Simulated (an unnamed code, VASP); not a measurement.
# Cross-check of SnO between VASP and the unnamed code

Aim: how closely do two programs agree when they are given the same cell, functional and k mesh? The cell is generated by rule, not measured, and may not be a known phase. The cell is taken from a series of runs on this material, whose earlier steps may have relaxed or scaled it; both programs get it as it stands.

Method: plane waves, with VASP 6.6.1 beside it; single point at LDA, in the unnamed code.

The structure was built from a prototype and need not be the compound's stable phase.

## 1. Set-up

It takes space group I-42m (No. 121, tetragonal). The conventional cell has a = 5.323 Å, b = 5.323 Å, c = 10.646 Å, α = 90.00°, β = 90.00°, γ = 90.00°. Nearest to Sn lie 4 O at 2.27 to 2.34 Å. Sn has 4 O at 2.31 Å nearest. Nearest to O lie 4 Sn at 2.27 to 2.34 Å. Farther neighbours and most contacts between anions are not listed.

As a file:

```
Sn O
1.0
     0.00000    0.00000   -5.32299
     5.32299    0.00000    0.00000
     2.66150   -5.32299   -2.66150
Sn O
4 4
Direct
  0.74979 0.24979 0.50042
  0.25021 0.75021 0.49958
  0.50000 0.50000 0.00000
  0.00000 0.00000 0.00000
  0.63031 0.61969 0.25000
  0.11969 0.13031 0.25000
  0.36969 0.86969 0.75000
  0.88031 0.38031 0.75000
```

## 2. VASP: single point, LDA

A single point gives forces, pressure and levels at one fixed geometry, so differences don't come from the geometry; what else differs is listed under the comparison.

Lines of VASP's logs that name or quote its potential files are left out.

The input, INCAR:

```
SYSTEM = SnO
PREC = Accurate
ENCUT = 600
EDIFF = 1E-06
NELM = 120
ISMEAR = 1
SIGMA = 0.15
LREAL = .FALSE.
ALGO = Normal
GGA = PW92
NBANDS = 49
LORBIT = 11
LWAVE = .FALSE.
LCHARG = .FALSE.
ISIF = 2
LASPH = .TRUE.
GGA_COMPAT = .FALSE.
KPAR = 2
```

The input, POSCAR:

```
SnO
1.0
    0.0000000000      0.0000000000     -5.3229920242
    5.3229920242      0.0000000000      0.0000000000
    2.6614960121     -5.3229920242     -2.6614960121
Sn O
4 4
Direct
    0.7497898025      0.2497898026      0.5004203949
    0.2502101974      0.7502101975      0.4995796051
    0.5000000000      0.5000000000      0.0000000000
    1.0000000000      0.0000000001      0.0000000000
    0.6303136038      0.6196863962      0.2500000000
    0.1196863960      0.1303136040      0.2500000000
    0.3696863961      0.8696863962      0.7500000000
    0.8803136038      0.3803136040      0.7500000000
```

The input, KPOINTS:

```
Automatic mesh
0
Gamma
8 8 8
0 0 0
```

The projector-augmented-wave data sets are Sn_d and O (LDA family, release 64).

Launch:

```sh
$ mpirun -np 2 vasp_std
```

Numbers of over 12 decimals in the logs are rounded to 6 here.

The log of the run:

```text
[banner, memory and clock lines left out]
running    2 mpi-ranks, on    1 nodes
 distrk:  each k-point on    1 cores,    2 groups
 distr:  one band on    1 cores,    1 groups

 POSCAR found type information on POSCAR SnO
 POSCAR found :  2 types and       8 ions
|                                                                             |
|               ----> ADVICE to this user running VASP <----                  |
|                                                                             |
|     You enforced a specific xc type in the INCAR file but a different       |
|     [... a line on the potential file left out ...]
|     I HOPE YOU KNOW WHAT YOU ARE DOING!                                     |
|                                                                             |

 LDA part: xc-table for (Slater(with rela. corr.)+PW92), standard interpolation
 POSCAR, INCAR and KPOINTS ok, starting setup
 FFT: planning ... GRIDC
 FFT: planning ... GRID_SOFT
 FFT: planning ... GRID
 WAVECAR not read
 entering main loop
       N       E                     dE             d eps       ncg     rms          rms(c)
DAV:   1     0.109438549563E+04    0.10944E+04   -0.40956E+04  6250   0.264E+03
DAV:   2     0.176357116072E+03   -0.91803E+03   -0.88291E+03  5790   0.748E+02
DAV:   3    -0.338295233589E+02   -0.21019E+03   -0.19808E+03  6575   0.261E+02
DAV:   4    -0.546036489988E+02   -0.20774E+02   -0.20140E+02  6906   0.818E+01
DAV:   5    -0.553525281451E+02   -0.74888E+00   -0.74706E+00  6870   0.161E+01    0.168E+01
DAV:   6    -0.480302829021E+02    0.73222E+01   -0.40564E+01  9447   0.576E+01    0.940E+00
DAV:   7    -0.473708521276E+02    0.65943E+00   -0.66261E+00  7264   0.128E+01    0.320E+00
DAV:   8    -0.472914260618E+02    0.79426E-01   -0.83095E-01  7076   0.423E+00    0.111E+00
DAV:   9    -0.472516866139E+02    0.39739E-01   -0.61372E-02  8356   0.215E+00    0.390E-01
DAV:  10    -0.472518020034E+02   -0.11539E-03   -0.26148E-02  8098   0.111E+00    0.286E-01
DAV:  11    -0.472504060348E+02    0.13960E-02   -0.35844E-03  8289   0.472E-01    0.604E-02
DAV:  12    -0.472504346178E+02   -0.28583E-04   -0.60781E-04  6851   0.118E-01    0.219E-02
DAV:  13    -0.472504316348E+02    0.29831E-05   -0.45486E-05  8365   0.579E-02    0.908E-03
DAV:  14    -0.472504309897E+02    0.64508E-06   -0.16889E-05  7546   0.403E-02    0.995E-03
DAV:  15    -0.472504301941E+02    0.79562E-06   -0.19289E-06  4732   0.132E-02
   1 F= -.47250430E+02 E0= -.47249711E+02  d E =-.215845E-02
```

Hardware: 2 MPI ranks of Intel Xeon Platinum 8488C (Sapphire Rapids), shared host.

OUTCAR, selected parts (step 2):

```text
ion  position               nearest neighbor table
   1  0.750  0.250  0.500-   6 2.27   5 2.27   7 2.34   8 2.34
   2  0.250  0.750  0.500-   8 2.27   7 2.27   5 2.34   6 2.34
   3  0.500  0.500  0.000-   8 2.31   5 2.31   6 2.31   7 2.31
   4  0.000  0.000  0.000-   6 2.31   7 2.31   5 2.31   8 2.31
   5  0.630  0.620  0.250-   1 2.27   3 2.31   4 2.31   2 2.34
   6  0.120  0.130  0.250-   1 2.27   4 2.31   3 2.31   2 2.34
   7  0.370  0.870  0.750-   2 2.27   4 2.31   3 2.31   1 2.34
   8  0.880  0.380  0.750-   2 2.27   3 2.31   4 2.31   1 2.34

  LATTYP: Found a body centered tetragonal cell.
 ALAT       =     5.3229920242
 C/A-ratio  =     2.0000000000

 Subroutine GETGRP returns: Found  8 space group operations
 (whereof  4 operations were pure point group operations)

The static configuration has the point symmetry D_2 .
 The point group associated with its full space group is D_2d.

 Found     59 irreducible k-points:

   k-points           NKPTS =     59   k-points in BZ     NKDIM =     59   number of bands    NBANDS=     49

   dimension x,y,z NGX =    48 NGY =   48 NGZ =   54
   dimension x,y,z NGXF=    96 NGYF=   96 NGZF=  108

   ENCUT  =  600.0 eV  44.10 Ry    6.64 a.u.  10.63 10.63 13.02*2*pi/ulx,y,z

   NELECT =      80.0000    total number of electrons

 k-points in reciprocal lattice and weights: Automatic mesh
   0.00000000  0.00000000  0.00000000       0.002
   0.12500000  0.00000000  0.00000000       0.016
   0.25000000  0.00000000  0.00000000       0.016
   0.37500000  0.00000000  0.00000000       0.016
   0.50000000  0.00000000  0.00000000       0.008
   0.12500000  0.12500000  0.00000000       0.016
   0.25000000  0.12500000 -0.00000000       0.031
   0.37500000  0.12500000  0.00000000       0.031
   0.50000000  0.12500000  0.00000000       0.031
[...]
-0.12500000 -0.12500000  0.37500000       0.008
   0.00000000  0.00000000  0.50000000       0.002

 average (electrostatic) potential at core
       1-100.6050       2-100.6050       3-100.6070       4-100.6070       5 -70.6682
       6 -70.6682       7 -70.6682       8 -70.6682

 E-fermi :   6.4241

 k-point     1 :       0.0000    0.0000    0.0000
  band No.  band energies     occupation
    ...
     35       2.4643      2.00000
     36       2.4653      2.00000
     37       2.4653      2.00000
     38       5.6060      2.00000
     39       6.3285      1.87214
     40       6.5233      0.10852
     41       6.5427      0.02475
     42       7.6239     -0.00000
     43       7.6239     -0.00000
     44       9.0891     -0.00000
    ...

 k-point     2 :       0.1250    0.0000    0.0000
  band No.  band energies     occupation
    ...
     37       2.6664      2.00000
     38       5.7614      2.00000
     39       6.3293      1.86786
     40       6.3570      1.68005
     41       6.4579      0.62949
     42       7.5471     -0.00000
     43       7.5708     -0.00000
     44       9.2252     -0.00000
     45       9.2392     -0.00000
     46      10.5426      0.00000
    ...

 k-point     3 :       0.2500    0.0000    0.0000
  band No.  band energies     occupation
    ...
     36       2.3270      2.00000
     37       3.1512      2.00000
     38       5.8099      2.00000
     39       6.0128      2.00073
     40       6.0602      2.00320
     41       6.8044     -0.00198
     42       7.5391     -0.00000
     43       7.6376     -0.00000
     44       9.3490     -0.00000
     45       9.5135      0.00000
    ...

  Total       -0.0012502     -0.0832330     -0.0012502      0.0000000      0.0000000      0.0000000
  in kB       -0.0132806     -0.8841763     -0.0132806      0.0000000      0.0000000      0.0000000
  external PRESSURE =      -0.3035792 kB  Pullay stress =       0.0000000 kB

  energy-cutoff  :      600.00
  volume of cell :      150.82
      direct lattice vectors                 reciprocal lattice vectors
     0.000000000  0.000000000 -5.322992024     0.000000000  0.093932134 -0.187864268
     5.322992024  0.000000000  0.000000000     0.187864268  0.093932134  0.000000000
     2.661496012 -5.322992024 -2.661496012     0.000000000 -0.187864268  0.000000000

 POSITION                                       TOTAL-FORCE (eV/Angst)
 -----------------------------------------------------------------------------------
      2.66150     -2.66373     -5.32299        -0.000000     -0.073296      0.000000
      5.32299     -2.65926     -2.66150        -0.000000      0.073296      0.000000
      2.66150      0.00000     -2.66150        -0.000000     -0.000000      0.000000
      0.00000      0.00000      0.00000        -0.000000     -0.000000      0.000000
      3.96396     -1.33075     -4.02053        -0.096030     -0.007862     -0.096030
      1.35903     -1.33075     -1.30246         0.096030     -0.007862      0.096030
      6.62546     -3.99224     -3.96396        -0.096030      0.007862      0.096030
      4.02053     -3.99224     -6.68202         0.096030      0.007862     -0.096030
 -----------------------------------------------------------------------------------
    total drift:                               -0.000012      0.000002      0.000009

  FREE ENERGIE OF THE ION-ELECTRON SYSTEM (eV)
  ---------------------------------------------------
  free  energy   TOTEN  =       -47.2504301941 eV

  energy  without entropy=      -47.2482717415  energy(sigma->0) =      -47.24971071

 total charge
# of ion       s       p       d       tot
------------------------------------------
    1        1.345   0.720  10.029  12.094
    2        1.345   0.720  10.029  12.094
    3        1.347   0.717  10.028  12.092
    4        1.347   0.717  10.028  12.092
    5        1.608   3.296   0.000   4.904
    6        1.608   3.296   0.000   4.904
    7        1.608   3.296   0.000   4.904
    8        1.608   3.296   0.000   4.904
--------------------------------------------------
tot         11.815  16.057  40.115  67.988

[... 3 further parts left out ...]
```

The run ends at a pressure of -0.03 GPa, with forces up to 0.14 eV/Å.

## 3. The unnamed code: single point, LDA

The unnamed code runs on its default PAW (the set named soft_2) files.

The same cell, functional (in two slightly different forms), mesh and smearing now go to the unnamed code, which takes its cutoff from its data sets.

The input, input.yaml:

```yaml
crystal:
  lattice:
    - [0.0, 0.0, -5.3229920242]
    - [5.3229920242, 0.0, 0.0]
    - [2.6614960121, -5.3229920242, -2.6614960121]
  atoms:
    - { symbol: Sn, position: [0.7497898026, 0.2497898026, 0.5004203949] }
    - { symbol: Sn, position: [0.2502101974, 0.7502101974, 0.4995796051] }
    - { symbol: Sn, position: [0.5, 0.5, 0.0] }
    - { symbol: Sn, position: [0.0, 0.0, 0.0] }
    - { symbol: O, position: [0.6303136039, 0.6196863961, 0.25] }
    - { symbol: O, position: [0.1196863961, 0.1303136039, 0.25] }
    - { symbol: O, position: [0.3696863961, 0.8696863961, 0.75] }
    - { symbol: O, position: [0.8803136039, 0.3803136039, 0.75] }
kpoints:
  mp_grid: { grid: [8, 8, 8] }
hamiltonian:
  xc: lda
scf:
  occupations: { method: methfessel_paxton, width: 0.15 }
output:
  forces: true
  stress: true
  eigenvalues: true
```

Launch:

```sh
$ dft run input.yaml --threads 4 --pin off --max-ram 7168MiB --backend cpu --events-out ev --progress --plain --runs-dir out
```

The log of the run:

```text
Engine: dft, aarch64-unknown-linux-gnu
Pseudopotentials: kind: paw
Pseudopotential: Sn, paw, valence charge 14, recommended cutoff 420 eV (normal), Sn.paw
Pseudopotential: O, paw, valence charge 6, recommended cutoff 420 eV (normal), O.paw
Functional definition: SPW92
  exchange = slater_x
  correlation = pw_c
Crystal: 8 atoms, lattice volume = 150.823 Å³
Basis set: ecut = 420 eV, 2913 PW (Γ)
Bands: 48, of which v1, the nominal top of the filled ones, is band 40 counted from 1 (39 counted from 0)
Symmetry: 8 space group operations
Space group: I-42m (ITA 121), of the structure as read, at distance tolerance 5.3e-5 Å
k-points: 59 of 512 (time reversal used)
Non-local potential: Sn, projectors of the file, l = 0: 2, l = 1: 2, l = 2: 2, l = 3: 2
Non-local potential: O, projectors of the file, l = 0: 2, l = 1: 2, l = 2: 1
PAW form: soft (Blöchl's): semilocal exchange-correlation on the pseudo side does not see the compensation charge
PAW frozen core: Sn, regenerated for the run's functional, and the local potential with it (the file was generated under x = pbe(κ = 0.804, μ = 0.219515), c = pbe(β = 0.066725))
PAW frozen core: O, regenerated for the run's functional, and the local potential with it (the file was generated under x = pbe(κ = 0.804, μ = 0.219515), c = pbe(β = 0.066725))
PAW one-centre angular grid: Sn, 590 points (default); XC on 64 Gauss nodes
PAW one-centre angular grid: O, 110 points (default); XC on 64 Gauss nodes
Initial density: superposition of atomic densities (neutral atoms: chi_scale 0, normalization atom), corrected by the library's trained network
Initial wavefunctions: pseudopotential atomic-orbital guess
Functional: x = slater, c = lda
SCF iter   1: F=—  HF=-25735.565829 eV  |F-HF|=—  |Δ(HF+E_count)|=         —  Δρ=2.38e-2  dr2=9.41e-1  ethr=1.77e-3  ⟨swp⟩=5.8  Hψ=10536  notcnv=0
preconditioner: auto → LDOS  [metal: Δε(μ)=0.024 eV  Ē_g=17.142 eV  σ=0.150 eV  W_gap=0.14  n_scr=36 (ndim 8)  ℏωp=27.0 eV  f_vac=0.020  D(μ)=2.39/eV (n_scr^D=14)  β→1.0]
SCF iter   2: F=—  HF=-25735.458717 eV  |F-HF|=—  |Δ(HF+E_count)|=   1.07e-1  S|Δr|=    0.00e0  Δρ=1.49e-2  dr2=2.78e-1  ethr=1.18e-3  ⟨swp⟩=2.5  Hψ=5281  notcnv=0  defer=125
SCF iter   3: F=—  HF=-25735.382107 eV  |F-HF|=—  |Δ(HF+E_count)|=   7.66e-2  S|Δr|=    0.00e0  Δρ=1.57e-3  dr2=1.95e-3  ethr=3.47e-4  ⟨swp⟩=3.0  Hψ=5414  notcnv=0  defer=125
SCF iter   4: F=—  HF=-25735.381780 eV  |F-HF|=—  |Δ(HF+E_count)|=   3.27e-4  S|Δr|=    0.00e0  Δρ=4.46e-4  dr2=4.65e-4  ethr=2.43e-6  ⟨swp⟩=2.0  Hψ=5075  notcnv=0  defer=125
SCF iter   5: F=—  HF=-25735.381579 eV  |F-HF|=—  |Δ(HF+E_count)|=   2.01e-4  S|Δr|=    0.00e0  Δρ=1.08e-4  dr2=2.69e-5  ethr=5.81e-7  ⟨swp⟩=2.0  Hψ=5076  notcnv=0  defer=125
SCF iter   6: F=—  HF=-25735.381575 eV  |F-HF|=—  |Δ(HF+E_count)|=   3.77e-6  S|Δr|=    0.00e0  Δρ=2.70e-5  dr2=8.19e-7  ethr=3.36e-8  ⟨swp⟩=2.0  Hψ=5191  notcnv=0  defer=123
SCF iter   7: F=-25735.381575 eV  HF=-25735.381575 eV  |F-HF|=1.15e-8  |Δ(HF+E_count)|=   8.01e-8  S|Δr|=    0.00e0  Δρ=4.76e-6  dr2=2.80e-8  ethr=1.25e-10  ⟨swp⟩=10.7  Hψ=12650  notcnv=0
SCF 1 converged in 7 iterations: F = -25735.381575 eV  dr2 = 2.80e-8
  greatest PAW one-centre occupation: 0.993 electrons in one spin orbital (limit 2), on the Sn atom at site 2 (counted from 0), in its partial waves of l = 2
SCF converged after 7 iterations
Stability not checked: this state was not tested for a lower state beside it, because cold or Methfessel-Paxton smearing, or corrected tetrahedra, fill the levels in a way that the test cannot read (fill_not_monotonic; see scf.lower_state_search)
Free energy (F): -25735.381575 eV
Harris-Foulkes:  -25735.381575 eV  (|F-HF|=1.15e-8)
Internal energy: -25735.379429 eV  (E = F + TS)
E sigma→0 (E₀):  -25735.381038 eV
Entropy (-TS):   -0.002146 eV (-0.268 meV/atom)
Fermi energy:    8.965242 eV
--- Per-component energies (eV) ---
  E_band       = -449.907690
  E_kinetic    = 1440.429084
  E_local      = -5176.244668  (includes V_loc(G=0)·N_el)
  E_nonlocal   = 86.399217
  E_hartree    = 2758.230974
  E_xc         = -1807.734798
  E_vxc        = -768.479423  (∫ρ·V_xc dr)
  E_paw        = -16555.265136  (= ΣΔE_a)
  E_vpaw       = -1548.479008  (= ΣTr[D̂ρ^β])
  E_aug_tail   = 0.009382  (compensation charges beyond the density's cutoff)
  E_ewald      = -6483.290761
  E_core_change = 2.087279  (= ΣΔE_core)
  E_smearing   = -0.002146  (= −TS)
  E_closure    = 0.000000  (closes the sum)
  Σ components = -25735.381575   (vs F -25735.381575, Δ=0.00e0)
--- Forces (eV/Å), atoms counted from 1 ---
  atom   1  Sn     0.00000000    -0.06245564     0.00000000
  atom   2  Sn     0.00000000     0.06245564     0.00000000
  atom   3  Sn     0.00000000     0.00000000     0.00000000
  atom   4  Sn     0.00000000     0.00000000     0.00000000
  atom   5  O     -0.10172289    -0.00900548    -0.10172289
  atom   6  O      0.10172289    -0.00900548     0.10172289
  atom   7  O     -0.10172289     0.00900548     0.10172289
  atom   8  O      0.10172289     0.00900548    -0.10172289
  max |Σ_I F_I| component: 5.55e-17 eV/Å
--- Stress (GPa, compression-positive) ---
        0.011629       0.000000       0.000000
        0.000000      -0.080328      -0.000000
        0.000000      -0.000000       0.011629
  P = ⅓ Tr σ = -0.0190 GPa (-0.190 kbar)
--- Band table (eV; the first three rows and the last of 59) ---
  k-point 0: bands = [... 36 lower, 5.0299, 8.1646, 8.8649, 9.0619, 9.0820, 10.1857, 10.1857, 11.6423, ... 4 higher]
  k-point 1: bands = [... 36 lower, 5.2126, 8.0559, 8.9388, 9.0345, 9.1261, 9.6801, 9.6801, 12.2196, ... 4 higher]
  k-point 2: bands = [... 36 lower, 5.6622, 7.7680, 8.9285, 8.9371, 8.9371, 8.9657, 9.4571, 12.4325, ... 4 higher]
  k-point 58: bands = [... 36 lower, 7.0820, 7.1204, 7.1204, 7.1563, 10.6390, 10.6669, 10.6669, 10.6936, ... 4 higher]
```

Elapsed: 9.2 s, on 4 threads of Arm Neoverse V2, shared host.

The run ends at a pressure of -0.02 GPa, with forces up to 0.14 eV/Å.

## 4. Differences

Known differences besides the PAW data sets themselves: the cutoff is 420 eV in the unnamed code and 600 eV in VASP; the unnamed code makes its cores anew for this functional, VASP keeps those of its LDA data sets. Total energies have different zeros and are not compared.

Compared:

```tsv
quantity	unnamed code	VASP	difference
pressure (GPa)	-0.02	-0.03	+0.01
```

Forces (eV/Å; atoms numbered as in POSCAR):

```tsv
atom	unnamed code x, y, z	VASP x, y, z
Sn1	0.000, -0.062, 0.000	0.000, -0.073, 0.000
Sn2	0.000, 0.062, 0.000	0.000, 0.073, 0.000
Sn3	0.000, 0.000, 0.000	0.000, 0.000, 0.000
Sn4	0.000, 0.000, 0.000	0.000, 0.000, 0.000
O5	-0.102, -0.009, -0.102	-0.096, -0.008, -0.096
O6	0.102, -0.009, 0.102	0.096, -0.008, 0.096
O7	-0.102, 0.009, 0.102	-0.096, 0.008, 0.096
O8	0.102, 0.009, -0.102	0.096, 0.008, -0.096
```

The forces differ by 4.6 meV/Å r.m.s., which is 7.7 % of the r.m.s. force of 0.06 eV/Å (both taken over all components).

## 5. The unnamed code: single point, LDA

A single point gives forces, pressure and levels at one fixed geometry, so differences don't come from the geometry; what else differs is listed under the comparison.

The cell is taken from a series of runs on this material, whose earlier steps may have relaxed or scaled it; both programs get it as it stands.

input.yaml, the sections that differ from step 3:

```yaml
crystal:
  lattice:
    - [0.0, 0.0, -5.3229920242]
    - [5.3229920242, 0.0, 0.0]
    - [2.6614960121, -5.3229920242, -2.6614960121]
  atoms:
    - { symbol: Sn, position: [0.7495796051, 0.2495796051, 0.5008407897] }
    - { symbol: Sn, position: [0.2504203949, 0.7504203949, 0.4991592103] }
    - { symbol: Sn, position: [0.5, 0.5, 0.0] }
    - { symbol: Sn, position: [0.0, 0.0, 0.0] }
    - { symbol: O, position: [0.6356272078, 0.6143727922, 0.25] }
    - { symbol: O, position: [0.1143727922, 0.1356272078, 0.25] }
    - { symbol: O, position: [0.3643727922, 0.8643727922, 0.75] }
    - { symbol: O, position: [0.8856272078, 0.3856272078, 0.75] }
# kpoints, hamiltonian, scf, output: as in step 3
```

The log of the run:

```text
[...]
Crystal: 8 atoms, lattice volume = 150.823 Å³
Basis set: ecut = 420 eV, 2913 PW (Γ)
Bands: 48, of which v1, the nominal top of the filled ones, is band 40 counted from 1 (39 counted from 0)
Symmetry: 8 space group operations
[...]
k-points: 59 of 512 (time reversal used)
[...]
k-point 0: bands = [... 36 lower, 5.0471, 8.1176, 8.8687, 9.0491, 9.1256, 10.1758, 10.1758, 11.6345, ... 4 higher]
  k-point 1: bands = [... 36 lower, 5.2244, 8.0300, 8.8609, 9.0220, 9.2281, 9.6771, 9.6771, 12.1975, ... 4 higher]
  k-point 2: bands = [... 36 lower, 5.6676, 7.7606, 8.8338, 8.9406, 8.9406, 8.9539, 9.5521, 12.4728, ... 4 higher]
  k-point 58: bands = [... 36 lower, 7.0388, 7.1166, 7.1166, 7.1843, 10.6025, 10.6630, 10.6630, 10.7191, ... 4 higher]
[key lines of the parts left out:]
SCF converged after 7 iterations
Free energy (F): -25735.415472 eV
Fermi energy:    8.955615 eV
P = ⅓ Tr σ = 0.0167 GPa (0.167 kbar)
```

Elapsed: 9.2 s, on 4 threads of Arm Neoverse V2, shared host.

The run ends at a pressure of 0.02 GPa, with forces up to 0.27 eV/Å.

[end of part 1 of 2]

[Lines on the potential files, build, host, timing and source positions are cut from VASP's logs without a mark.]

[Logs are printed without paths, hosts, clocks, repeated set-up lines and the standing remarks that a program may print on its own settings, such as how far it seeks lower states.]

[Hosts, paths, dates, database ids (printed as entryN), source tags and the programs' standing remarks are cut or masked in the printed files.]
